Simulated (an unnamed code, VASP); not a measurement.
**Ti2O: VASP beside the unnamed code**

Contents of INCAR:

```
SYSTEM = Ti2O
ALGO = Normal
EDIFF = 1E-7
ENCUT = 520
GGA = PS
ISIF = 2
ISMEAR = -1
LASPH = .TRUE.
LCHARG = .FALSE.
LREAL = .FALSE.
LWAVE = .FALSE.
NBANDS = 22
NELM = 80
PREC = Accurate
SIGMA = 0.05
```

File KPOINTS:

```
k-points
0
G
  10 10 6
  0 0 0
```

POSCAR

```
Ti2O
1.0
    2.9387343383      0.0000000000      0.0000000000
   -1.4693671691      2.5450185919      0.0000000000
    0.0000000000      0.0000000000      4.7442128302
Ti O
2 1
Direct
    0.3333333333      0.6666666667      0.7212600000
    0.6666666667      0.3333333333      0.2787400000
    0.0000000000      0.0000000000      0.0000000000
```

Contents of input.yaml:

```yaml
crystal:
  lattice:
    - [2.9387343383, 0.0, 0.0]
    - [-1.4693671691, 2.5450185919, 0.0]
    - [0.0, 0.0, 4.7442128302]
  atoms:
    - { symbol: Ti, position: [0.3333333333, 0.6666666667, 0.72126] }
    - { symbol: Ti, position: [0.6666666667, 0.3333333333, 0.27874] }
    - { symbol: O, position: [0.0, 0.0, 0.0] }
hamiltonian:
  xc: pbesol
  pseudopotentials: { kind: paw }
kpoints:
  mp_grid: { grid: [10, 10, 6] }
scf:
  occupations: { method: fermi_dirac, width: 0.05 }
output:
  forces: true
  stress: true
  eigenvalues: true
```

Change from the starting cell: volume scaled by 1.02.

Alike in both runs: task single point; functional PBEsol; k mesh 10 × 10 × 6; occupations fermi-dirac, width 0.05 eV; no spin polarisation.

|  | VASP | unnamed code |
| --- | --- | --- |
| version | VASP 6.6.1 | unnamed code |
| potentials or method | VASP PAW PBE potentials, release 64 (Ti_sv, O) | unnamed-code PAW |
| plane-wave cutoff (eV) | 520 | 420 |
| valence electrons in the cell | 30 | 30 |

The unnamed code gave:

- gap on the k mesh at the Fermi level (eV): none
- pressure (GPa): 0.3
- largest component of the traceless stress (GPa): 3.04
- rms of the force components (eV/Å): 0.617

Problem. Estimate VASP's values.

Solution. gap on the k mesh at the Fermi level (eV): none; pressure (GPa): 0.5; largest component of the traceless stress (GPa): 3.05; rms of the force components (eV/Å): 0.597.

Atom by atom the forces differ by 0.020 eV/Å (rms over components). A gap of «none» marks a metal or a gap that the smearing closes.

Caveats: semilocal functionals often make such compounds metallic where correlation or magnetic order opens a gap, which also shifts bond lengths; the PAW data sets were made with another functional, which shifts forces and pressure a little (VASP); the pressure holds a Pulay correction of +0.4 GPa for the finite cutoff (unnamed code); the PAW data sets come from PBE, with cores solved anew for the run's functional, which leaves a small shift of forces and pressure (unnamed code); forces of over 1 eV/Å show positions far from the minimum, so gaps and moduli don't describe the material at rest (unnamed code).

How long it took:

- unnamed code: 1.9 s of wall time on 1 thread of an Intel Xeon at 2.3 GHz, started by `dft run input.yaml --threads 1 --pin off --max-ram 3584MiB --backend cpu --events-out ev --progress --plain --runs-dir out`.

Each time is that of a single run on a host shared with other jobs, which can slow it. A time includes anything else that the run computed. The unnamed code was a development build.
